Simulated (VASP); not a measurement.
Given:

```xyz
12
Lattice="6.6333 0.0000 0.0000 0.0000 2.7081 0.0000 0.0000 0.0000 24.4985" Properties=species:S:1:pos:R:3 pbc="T T T"
Rh     1.1317     2.0310     8.0868
Rh     3.3051     0.6770     8.8009
Rh     5.5078     2.0310     9.4519
Rh     1.0926     0.6770    10.3309
Rh     3.3320     2.0310    11.1055
Rh     5.5385     0.6770    11.8501
Rh     1.0948     2.0310    12.6483
Rh     3.3014     0.6770    13.3930
Rh     5.5407     2.0310    14.1675
Rh     1.1255     0.6770    15.0466
Rh     3.3282     2.0310    15.6975
Rh     5.5017     0.6770    16.4117
```

All values below come from PBE GGA, VASP's PBE PAW potentials (set 64) (plane waves; VASP). Settings: PREC = Normal, 400 eV cut-off, 4×10×1 Γ-centred mesh, first-order Methfessel-Paxton smearing of 0.10 eV, potentials Rh_pv.

**Question.** What does the run give for the energy per atom (σ→0), band gap (on the k-mesh) with the smallest direct gap where there is one?

**Answer.** 
- band gap (on the k-mesh) = none (metal, semimetal or under 0.01 eV)
- energy per atom (σ→0) = -6.825 eV/atom

Only differences to runs with the same potentials and settings are physical.

The cell is a thin slab with vacuum, built from Rh (fcc): (211) face.
